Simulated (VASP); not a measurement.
Set up this calculation in VASP 6.6.1, as the native input.

| Item | Value |
| --- | --- |
| Task | single point |
| Functional | PBE |
| Potentials or basis | VASP PAW PBE potentials, release 64 (Cs_sv, B) |
| Cutoff | 520 eV |
| k mesh | 4 × 4 × 4 |
| Occupations | gaussian, width 0.1 eV |
| Spin | no spin polarisation |
| Dipole correction | no |
| Further INCAR settings | ALGO = Normal; EDIFF = 1e-07; NBANDS = 21 |

The structure of CsB5 lies in POSCAR:

```
CsB5
1.0
    0.0000000000      3.6296828854      3.6296828854
    3.6296828854      0.0000000000      3.6296828854
    3.6296828854      3.6296828854      0.0000000000
Cs B
1 5
Direct
    0.0000000000      0.0000000000      0.0000000000
    0.2500000000      0.2500000000      0.2500000000
    0.2464435360      0.5845188213      0.5845188213
    0.5845188213      0.5845188213      0.5845188213
    0.5845188213      0.2464435360      0.5845188213
    0.5845188213      0.5845188213      0.2464435360
```

The cell was built by a generator and needn't be a form met in nature.

The cell isn't the ideal one: species swapped into the HoCu5 type (F-43m, No. 216).

These files were run (other wordings do the same):

INCAR

```
PREC = Accurate
ENCUT = 520
EDIFF = 1E-7
ISMEAR = 0
SIGMA = 0.1
LREAL = F
LASPH = T
NELM = 100
ALGO = Normal
ISIF = 2
LWAVE = F
LCHARG = F
GGA = PE
NBANDS = 21
```

KPOINTS

```
regular mesh
0
Gamma
  4 4 4
```

Potentials or basis: VASP PAW PBE potentials, release 64 (Cs_sv, B).

Command:

```console
$ cat potpaw_PBE.64/Cs_sv/POTCAR potpaw_PBE.64/B/POTCAR > POTCAR
$ mpirun -np 1 vasp_std > vasp.out
```

Results of the run:

The pressure is 0.1 GPa and the largest force is 0.022 eV/Å. The band gap on the k mesh is none (metal or under the smearing width).

Caveat: the k mesh is coarse (spacing up to 0.37 Å⁻¹), so the values aren't converged.

It took 26 s on 1 thread of Intel(R) Xeon(R) Platinum 8375C CPU @ 2.90GHz (Ice Lake), on a shared host, peak memory 0.24 GiB.
